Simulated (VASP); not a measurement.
Entries from a set of simulations; values are calculated unless marked as measured.

```
! title: 1 units of BaTiO3 (001), BaO faces on SrMoO3(001): relaxation and electronic structure
! method: PBE, no spin polarisation; plane waves and PAW (Sr_sv, O, Mo, Ba_sv, Ti) (and 1 further level or step)
! program: VASP 6.6.1
! settings of one run: PAW datasets (Sr_sv, O, Mo, Ba_sv, Ti), PAW release PBE 64, 8×8×1 k-mesh, ENCUT 400 eV, ISMEAR -1, SIGMA 0.1 eV
! notes: Values taken over the cell’s volume include its vacuum. Spin-orbit coupling is left out, which matters for the heavy elements here. The cell in the plane was kept as given and was not relaxed here.
! work function of the clean slab: 1.22 eV
! polarisability per area of the slab or monolayer: 1.76 Å
CELL_PARAMETERS angstrom
4.00000 0.00000 0.00000
0.00000 4.00000 0.00000
0.00000 0.00000 33.86541
ATOMIC_POSITIONS crystal
Sr 0.00000 0.00000 0.26720
Sr 0.00000 0.00000 0.38149
Sr 0.00000 0.00000 0.49960
O 0.50000 0.50000 0.25969
O 0.00000 0.50000 0.32005
O 0.50000 0.00000 0.32005
O 0.50000 0.50000 0.37976
O 0.00000 0.50000 0.43852
O 0.50000 0.00000 0.43852
O 0.50000 0.50000 0.49769
O 0.00000 0.50000 0.55641
O 0.50000 0.00000 0.55641
O 0.50000 0.50000 0.61819
O 0.00000 0.50000 0.67955
O 0.50000 0.00000 0.67955
O 0.50000 0.50000 0.73815
Mo 0.50000 0.50000 0.31975
Mo 0.50000 0.50000 0.43877
Mo 0.50000 0.50000 0.55776
Ba 0.00000 0.00000 0.62011
Ba 0.00000 0.00000 0.73675
Ti 0.50000 0.50000 0.68092
```

Wall times in the study that this comes from, which may hold more runs than are used here (VASP, PBE, Ba2Sr3TiMo3O13, 22 atoms, k-mesh 8×8×1, cutoff 400 eV), all on 4 MPI ranks of AMD EPYC 7R43 (Zen 3), shared host:

| run | runs | wall time |
| --- | --- | --- |
| relaxation of atoms | 1 | 29 min |
| SCF and DOS | 1 | 11 min |
| SCF | 2 | 4.9 to 5.4 min each |

[Lines on the potential files, build, host, timing and source positions are cut from VASP's logs without a mark.]

[Logs are printed without paths, hosts, clocks, repeated set-up lines and the standing remarks that a program may print on its own settings, such as how far it seeks lower states.]

[Hosts, paths, dates, database ids (printed as entryN), source tags and the programs' standing remarks are cut or masked in the printed files.]

[Runs that stopped without an error message from VASP are left out.]

[In band tables of VASP the shares of atoms and orbitals are scaled to a sum of 1 inside the atoms' spheres.]
